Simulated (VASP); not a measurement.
VASP runs on Ir (space group Fm-3m) share one base input (PBE GGA, plane waves, VASP's PBE PAW potentials (set 64)) and change the settings named in each case.

INCAR:
```
! general
SYSTEM  = Ir
PREC    = Accurate
ENCUT   = 300
LREAL   = F
LASPH   = T

! electronic loop
EDIFF   = 1E-6
NELM    = 100
ALGO    = Normal
LMAXMIX = 6

! smearing
ISMEAR  = -1
SIGMA   = 0.1

! functional
GGA     = PE

! ions
ISIF    = 2

! output
LWAVE   = F
LCHARG  = F
```

**POSCAR**
```
Ir
1
    0.0000000000     1.9200000000     1.9200000000
    1.9200000000     0.0000000000     1.9200000000
    1.9200000000     1.9200000000     0.0000000000
Ir
1
Direct
  0.0000000000   0.0000000000   0.0000000000
```

KPOINTS:
```
Automatic mesh
0
Gamma
10 10 10
0 0 0
```

POTCAR, in this order: Ir (PBE.64 set). Program: vasp_std.

| change | E(σ→0) (eV/atom) | pressure (GPa) | −TS (eV) |
|---|---|---|---|
| base run | -8.8454 | 8.76 | -0.0324 |
| GGA = PS | -9.8268 | ___ | ___ |
| GGA_COMPAT = .FALSE., LNONCOLLINEAR = .TRUE., LSORBIT = .TRUE., MAGMOM = 0.0 0.0 0.0, program vasp_ncl | -9.2190 | ___ | ___ |
| KPOINTS 7×7×7 Γ-centred mesh | -8.9162 | 7.47 | -0.0186 |

Q: What belongs in the gaps?

A: 
- GGA = PS, pressure (GPa): -2.49
- GGA = PS, −TS (eV): -0.0327
- GGA_COMPAT = .FALSE., LNONCOLLINEAR = .TRUE., LSORBIT = .TRUE., MAGMOM = 0.0 0.0 0.0, program vasp_ncl, pressure (GPa): 9.86
- GGA_COMPAT = .FALSE., LNONCOLLINEAR = .TRUE., LSORBIT = .TRUE., MAGMOM = 0.0 0.0 0.0, program vasp_ncl, −TS (eV): -0.0393

Energies of different potentials or functionals have different zeros.  Unless said otherwise, spin-orbit coupling is left out, though it shifts the bands of the heavy elements here. At 300 eV the pressure can carry a Pulay error. Going from the 10×10×10 to the 7×7×7 mesh moves the pressure and −TS by more than spin-orbit coupling does, so the small spin-orbit shifts need a check on denser meshes.

Left out are runs that ran out of time, are held back, or changed the cell or the kind of run, fixed moments of cells without a moment, rows past the twelfth, gaps on odd meshes, pressures of charged cells and columns that move by less than the noise.

The structure is a typed Ir crystal (Fm-3m). The cell was not relaxed at this level.
